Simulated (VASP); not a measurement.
A convergence study with VASP on Mg$_{2}$Ge (antifluorite): one setting is varied, all else stays as given below, so the limit is that of these other settings.

```
Mg2Ge
1.0
    0.00000     3.19500     3.19500
    3.19500     0.00000     3.19500
    3.19500     3.19500     0.00000
Mg Ge
2 1
Direct
  0.25000   0.25000   0.25000
  0.75000   0.75000   0.75000
  0.00000   0.00000   0.00000
```

All values below come from PBE GGA, VASP's PBE PAW potentials (set 64) (plane waves; VASP). The tightest run used: 550 eV cut-off, 15×15×15 Γ-centred mesh, Gaussian smearing of 0.050 eV, potentials Mg Ge_d.

```
setting     E (eV/atom)  pressure (GPa)  irreducible k-points
----------  -----------  --------------  --------------------
1×1×1 mesh       1.5987            9.62                     1
2×2×2 mesh      -2.0600            0.75                     3
3×3×3 mesh      -2.5999            0.41                     4
4×4×4 mesh      -2.7267            0.42                     8
5×5×5 mesh      -2.7651            0.51                    10
```

These are the cheaper rows. Estimate the results at 15×15×15 mesh, and how far the last row shown lies from them.

```json
[
 {"quantity": "E (eV/atom)", "tightest run": "-2.7872", "last row shown is off by": "0.0221"},
 {"quantity": "pressure (GPa)", "tightest run": "0.64", "last row shown is off by": "-0.13"}
]
```

Left out are rungs that failed or repeat a setting and relaxations that didn't move; long series are thinned to 24 rows.

The compound is Mg2Ge in the antifluorite structure. The cell was not relaxed at this level.
